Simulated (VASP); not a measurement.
# TaAlZn in VASP: further runs

Runs on TaAlZn. Level: PBE. Tasks: single point.

Program: VASP 6.6.1. These are calculated values, not measurements. Logs are shortened: lines on timing, memory, paths and dates and some standing lists are left out, and cuts for length are marked.

### Step 1. The cell of the first run

The cell holds a disordered packing, 18 atoms: a = 6.740 Å, b = 6.857 Å, c = 6.674 Å, α = 86.28°, β = 90.92°, γ = 89.49°.

### Step 2. Single point, PBE

INCAR

```
SYSTEM = TaAlZn
PREC = Accurate
ENCUT = 400
EDIFF = 1E-6
ISMEAR = -1
SIGMA = 0.2344
LREAL = .FALSE.
LASPH = .TRUE.
NELM = 120
ALGO = Normal
ISIF = 2
LWAVE = .FALSE.
LCHARG = .FALSE.
GGA = PE
ISYM = 0
NBANDS = 93
GGA_COMPAT = .FALSE.
```

KPOINTS

```
Automatic mesh
0
Gamma
  1 1 1
  0.25 0.25 0.25
```

POSCAR

```
TaAlZn
1.0
    6.7401500000      0.0308890000     -0.0545220000
    0.0308890000      6.8534980000      0.2198220000
   -0.0545220000      0.2198220000      6.6701520000
Ta Al Zn
6 6 6
Direct
    0.3759904975      0.2458694818      0.5663037713
    0.6376665406      0.9895586244      0.6670263435
   -0.0504461349      0.1655312286      0.8350496616
    0.6835332727      1.0016466431      0.1484841174
    0.8822643353      0.7520800929      0.9051201631
    0.6508033789      0.5139702226      0.3539565724
    0.8396990976      0.2030371575      0.4514597329
    0.3821140424      0.8228973528      0.4047070711
    0.9355962757      0.4029243651      0.0884444523
    0.5291910676      0.7083767056      1.0245629742
    0.6257129675      0.4706937815      0.7297516269
    0.3214773914      0.0426699705      0.8891800055
    0.9478095786      0.8548738463      0.4672412855
    0.1238459294      0.7266275464      0.1610898233
    0.3701264712      0.3455767166      0.1251504719
    0.2137139045      0.4875748880      0.8438148670
    0.1653507926      0.0905109749      0.2093088662
    0.0168970787      0.5128497270      0.5083316857
```

Potentials or basis: VASP PAW PBE potentials, release 64 (Ta_pv, Al, Zn).

Started as:

```
cat potpaw_PBE.64/Ta_pv/POTCAR potpaw_PBE.64/Al/POTCAR potpaw_PBE.64/Zn/POTCAR > POTCAR
mpirun -np 1 vasp_std > vasp.out
```

OUTCAR:

```text
SYSTEM = TaAlZn
   PREC = Accurate
   ENCUT = 400
   EDIFF = 1E-6
   ISMEAR = -1
   LREAL = .FALSE.
   LASPH = .TRUE.
   NELM = 120
   ISIF = 2
   GGA = PE
   ISYM = 0

 ion  position               nearest neighbor table
   1  0.376  0.246  0.566-  12 2.52   2 2.53  11 2.57  16 2.79   6 2.94  15 2.98  17 3.01  18 3.03
                             8 3.16   7 3.25   3 3.44
   2  0.638  0.990  0.667-   7 2.43   1 2.53  12 2.65  13 2.69   3 2.70   5 2.73   8 2.75  10 3.07
                             4 3.23  11 3.35   4 3.48
   3  0.950  0.166  0.835-   9 2.42   7 2.65  12 2.65   2 2.70  16 2.85   5 2.88  17 2.88   4 2.95
                            11 3.05  18 3.16   1 3.44
   4  0.684  0.002  0.148-  10 2.46   7 2.72   5 2.78  13 2.88   8 2.90   3 2.95  12 2.97  15 3.15
                             2 3.23   9 3.25   2 3.48   6 3.54
   5  0.882  0.752  0.905-  14 2.34  10 2.54   9 2.64   2 2.73   4 2.78   3 2.88  11 2.89  16 2.92
                            13 3.00
   6  0.651  0.514  0.354-  11 2.51   7 2.52  10 2.61  18 2.66  15 2.72   9 2.77   8 2.82   1 2.94
                            13 3.21   4 3.54
   7  0.840  0.203  0.451-   2 2.43  13 2.49  18 2.49   6 2.52   3 2.65   4 2.72   9 2.79  17 2.88
                            11 3.06   1 3.25
   8  0.382  0.823  0.405-  14 2.49  17 2.60   2 2.75   6 2.82  10 2.89   4 2.90  13 2.97   1 3.16

   9  0.936  0.403  0.088-   3 2.42  16 2.55  14 2.63   5 2.64  17 2.70   6 2.77   7 2.79  15 2.96
                            18 2.99  11 3.16   4 3.25
  10  0.529  0.708  0.025-   4 2.46   5 2.54   6 2.61  11 2.72  15 2.76  12 2.77   8 2.89  14 2.90
                            16 2.91   2 3.07
  11  0.626  0.471  0.730-   6 2.51   1 2.57  10 2.72   5 2.89  16 2.89  18 3.05   3 3.05   7 3.06
                             9 3.16   2 3.35
  12  0.321  0.043  0.889-  17 2.44   1 2.52   3 2.65   2 2.65  15 2.71  10 2.77   4 2.97  14 3.06
                            16 3.12
  13  0.948  0.855  0.467-  18 2.38   7 2.49  14 2.58   2 2.69  17 2.74   4 2.88   8 2.97   5 3.00
                             6 3.21
  14  0.124  0.727  0.161-   5 2.34   8 2.49  17 2.55  13 2.58   9 2.63  18 2.77  16 2.83  10 2.90
                            12 3.06
  15  0.370  0.346  0.125-  17 2.28  16 2.29  12 2.71   6 2.72  10 2.76   9 2.96   1 2.98   4 3.15

  16  0.214  0.488  0.844-  15 2.29   9 2.55  18 2.58   1 2.79  14 2.83   3 2.85  11 2.89  10 2.91
                             5 2.92  12 3.12
  17  0.165  0.091  0.209-  15 2.28  12 2.44  14 2.55   8 2.60   9 2.70  13 2.74   7 2.88   3 2.88
                             1 3.01
  18  0.017  0.513  0.508-  13 2.38   7 2.49  16 2.58   6 2.66  14 2.77   9 2.99   1 3.03  11 3.05
                             3 3.16

IMPORTANT INFORMATION: All symmetrisations will be switched off!
NOSYMM: (Re-)initialisation of all symmetry stuff for point group C_1.

----------------------------------------------------------------------------------------

                                     Primitive cell

  volume of cell :     307.7652

  direct lattice vectors                    reciprocal lattice vectors
     6.740150000  0.030889000 -0.054522000     0.148377897 -0.000708395  0.001236191
     0.030889000  6.853498000  0.219822000    -0.000708395  0.146068671 -0.004819640
    -0.054522000  0.219822000  6.670152000     0.001236191 -0.004819640  0.150090562

  length of vectors
     6.740441291  6.857091999  6.673995959     0.148384737  0.146149880  0.150173013

  position of ions in fractional coordinates (direct lattice)
     0.375990497  0.245869482  0.566303771
     0.637666541  0.989558624  0.667026343
     0.949553865  0.165531229  0.835049662
     0.683533273  0.001646643  0.148484117
     0.882264335  0.752080093  0.905120163
     0.650803379  0.513970223  0.353956572
[... 10 lines left out ...]
     0.165350793  0.090510975  0.209308866
     0.016897079  0.512849727  0.508331686

  ion indices of the primitive-cell ions
   primitive index   ion index
                 1           1
                 2           2
                 3           3
                 4           4
                 5           5
                 6           6
[... 10 lines left out ...]
                17          17
                18          18

----------------------------------------------------------------------------------------

 KPOINTS: Automatic mesh

Automatic generation of k-mesh.
 Grid dimensions read from file:
 generate k-points for:    1    1    1

 Generating k-lattice:

  Cartesian coordinates                     Fractional coordinates (reciprocal lattice)
     0.148377897 -0.000708395  0.001236191     1.000000000  0.000000000 -0.000000000
    -0.000708395  0.146068671 -0.004819640    -0.000000000  1.000000000  0.000000000
     0.001236191 -0.004819640  0.150090562     0.000000000  0.000000000  1.000000000

  Length of vectors
     0.148384737  0.146149880  0.150173013

  Shift w.r.t. Gamma in fractional coordinates (k-lattice)
     0.250000000  0.250000000  0.250000000

 Subroutine IBZKPT returns following result:
 ===========================================

 Found      1 irreducible k-points:

 Following reciprocal coordinates:
            Coordinates               Weight
  0.250000  0.250000  0.250000      2.000000
   k-points           NKPTS =      1   k-points in BZ     NKDIM =      1   number of bands    NBANDS=     93
   number of dos      NEDOS =    301   number of ions     NIONS =     18
   total plane-waves  NPLWV = 110592
   dimension x,y,z NGX =    48 NGY =   48 NGZ =   48
   dimension x,y,z NGXF=    96 NGYF=   96 NGZF=   96
   ions per type =               6   6   6
   NGX,Y,Z   is equivalent  to a cutoff of  11.84, 11.64, 11.96 a.u.
   NGXF,Y,Z  is equivalent  to a cutoff of  23.68, 23.27, 23.91 a.u.
 SYSTEM =  TaAlZn
   PREC   = accura    normal or accurate (medium, high low for compatibility)
   ISTART =      0    job   : 0-new  1-cont  2-samecut
   ICHARG =      2    charge: 1-file 2-atom 10-const
   ISPIN  =      1    spin polarized calculation?
   LNONCOLLINEAR =      F non collinear calculations
   LSORBIT =      F    spin-orbit coupling
   LASPH  =      T    aspherical Exc in radial PAW
   ENCUT  =  400.0 eV  29.40 Ry    5.42 a.u.  10.99 11.18 10.88*2*pi/ulx,y,z
   NELM   =    120;   NELMIN=  2; NELMDL= -5     # of ELM steps
   EDIFF  = 0.1E-05   stopping-criterion for ELM
   LREAL  =      F    real-space projection
   EDIFFG = 0.1E-04   stopping-criterion for IOM
   NSW    =      0    number of steps for IOM
   IBRION =     -1    ionic relax: 0-MD 1-quasi-New 2-CG
   NFREE  =      0    steps in history (QN), initial steepest desc. (CG)
   ISIF   =      2    stress and relaxation
   ISYM   =      0    0-nonsym 1-usesym 2-fastsym
   POTIM  = 0.5000    time-step for ionic-motion
   TEBEG  =    0.0;   TEEND  =   0.0 temperature during run
   PSTRESS=    0.0 pullay stress
   NELECT =     156.0000    total number of electrons
   NUPDOWN=      -1.0000    fix difference up-down
   EMIN   =  10.00;   EMAX   =-10.00  energy-range for DOS
   EFERMI =   0.00;   METHOD = LEGACY
   ISMEAR =    -1;   SIGMA  =   0.23  broadening in eV -4-tet -1-fermi 0-gaus
   EFERMI_NEDOS =   21; number of points for ismear=-14 and -15
   IALGO  =     38    algorithm
   IMIX   =      4    mixing-type and parameters
     AMIX     =   0.40;   BMIX     =  1.00
     AMIX_MAG =   1.60;   BMIX_MAG =  1.00
  volume/ion in A,a.u.               =      17.10       115.38
  Fermi-wavevector in a.u.,A,eV,Ry     =   1.305299  2.466657 23.181666  1.703804
  Thomas-Fermi vector in A             =   2.436177
   LORBIT       =      0    0 simple, 1 ext, 2 COOP (PROOUT), +10 PAW based schemes
   GGA     = PE    functional components
   LHFCALC =     F    Hartree Fock is set to
   AEXX    =    0.0000 exact exchange contribution
   IVDW    =     0    specifies the selected vdW correction
   LEPSILON=     F    determine dielectric tensor
   LRPA    =     F    only Hartree local field effects (RPA)
 non-spin polarized calculation
  energy-cutoff  :      400.00
  volume of cell :      307.77
 maximum number of plane-waves:      5597
 NGX is ok and might be reduce to    48
   NGX = 21   NGY = 23   NGZ = 21

 number of electron     155.9999987 magnetization

 Free energy of the ion-electron system (eV)
  ---------------------------------------------------
  ext. energy  EPLUGINS =         0.00000000
  ---------------------------------------------------
  free energy    TOTEN  =       -93.40569315 eV

  energy without entropy =      -91.53982619  energy(sigma->0) =      -92.47275967

 E-fermi :   5.1947     XC(G=0): -11.2468

 val. band max:        5.0240161656   @ k =   0.2500   0.2500   0.2500
 cond. band min:       5.2403470853   @ k =   0.2500   0.2500   0.2500
 fundamental gap:      0.2163309198
 Fermi energy:         5.1947288911

 k-point     1 :       0.2500    0.2500    0.2500
  band No.  band energies     occupation
      1     -29.4498      2.00000
      2     -29.3567      2.00000
      3     -29.2572      2.00000
      4     -29.1857      2.00000
      5     -29.1294      2.00000
      6     -29.0919      2.00000
[... 82 lines left out ...]
     89       7.4423      0.00014
     90       7.5689      0.00008
 [bands above 90 left out]

------------------------ aborting loop because EDIFF is reached ----------------------------------------

  FORCE on cell =-STRESS in cart. coord.  units (eV):
  Direction    XX          YY          ZZ          XY          YZ          ZX
  --------------------------------------------------------------------------------------
  -------------------------------------------------------------------------------------
  Total       16.7102589     14.4676013     21.5023775     -3.6648096     -6.5292674      7.1211084
  in kB       86.9909881     75.3160642    111.9380063    -19.0784240    -33.9903422     37.0713738
  external PRESSURE =      91.4150195 kB  Pullay stress =       0.0000000 kB

 VOLUME and BASIS-vectors are now :
 -----------------------------------------------------------------------------
  energy-cutoff  :      400.00
  volume of cell :      307.77
      direct lattice vectors                 reciprocal lattice vectors
     6.740150000  0.030889000 -0.054522000     0.148377897 -0.000708395  0.001236191
     0.030889000  6.853498000  0.219822000    -0.000708395  0.146068671 -0.004819640
    -0.054522000  0.219822000  6.670152000     0.001236191 -0.004819640  0.150090562

 POSITION                                       TOTAL-FORCE (eV/Angst)
 -----------------------------------------------------------------------------------
      2.51095      1.82117      3.81088        -2.361797      0.477906     -3.210376
      4.29217      6.94826      4.63193        -0.705100     -3.232493      1.440319
      6.35972      1.34736      5.55452         0.944737     -1.132136     -1.448674
      4.59907      0.06504      0.95351         0.487050      2.392800      0.510771
      5.92048      5.38060      6.15451        -0.233324      0.889651     -3.115310
      4.38309      3.62040      2.43844        -0.193465      2.370907     -0.965549
[... 10 lines left out ...]
      1.10587      0.67143      1.40700        -1.414780     -0.621853      0.945593
      0.10202      3.62708      3.50246         0.976135     -0.402006      0.819929
 -----------------------------------------------------------------------------------
    total drift:                               -0.001214      0.001955     -0.001455

  FREE ENERGIE OF THE ION-ELECTRON SYSTEM (eV)
  ---------------------------------------------------
  free  energy   TOTEN  =       -93.4056931530 eV

  energy  without entropy=      -91.5398261924  energy(sigma->0) =      -92.47275967
```

It took 1.9 min on 1 thread of Intel Xeon 8259CL, shared host; peak memory 0.31 GiB.

What came out:

| Quantity | Value |
| --- | --- |
| Free energy | -93.4057 eV |
| Pressure | 9.1 GPa |
| Largest force | 4.014 eV/Å |

Forces in eV/Å, atoms in the order of the input:
```
Ta  -2.362  0.478 -3.210
Ta  -0.705 -3.232  1.440
Ta   0.945 -1.132 -1.449
Ta   0.487  2.393  0.511
Ta  -0.233  0.890 -3.115
Ta  -0.193  2.371 -0.966
Al   1.697  0.543 -1.331
Al   0.304  0.262  1.061
Al  -1.240  0.097  2.315
Al  -2.348 -1.445 -1.107
Al   0.546  0.362  2.119
Al  -0.071 -1.131  0.611
Zn   0.257 -0.141  0.108
Zn   1.659 -0.605  1.818
Zn   1.568  0.443  0.969
Zn   0.128  0.871 -1.542
Zn  -1.415 -0.622  0.946
Zn   0.976 -0.402  0.820
```

Stress tensor (GPa, compression positive):
```
 8.70 -1.91  3.71
-1.91  7.53 -3.40
 3.71 -3.40 11.19
```

Levels at points of the mesh, in eV from the Fermi level:
```
           k point  band 75  band 76  band 77  band 78  band 79  band 80  band 81  band 82
(0.25, 0.25, 0.25)    -0.63    -0.50    -0.24    -0.17     0.05     0.31     0.49     0.73
```

Caveat: the k points lie up to 0.94 Å⁻¹ apart, too coarse for converged energies, forces and pressures; the atoms stand as in a frame of molecular dynamics; spin-orbit coupling is left out, which moves the levels of the heavy elements.

[end of part 1 of 2]
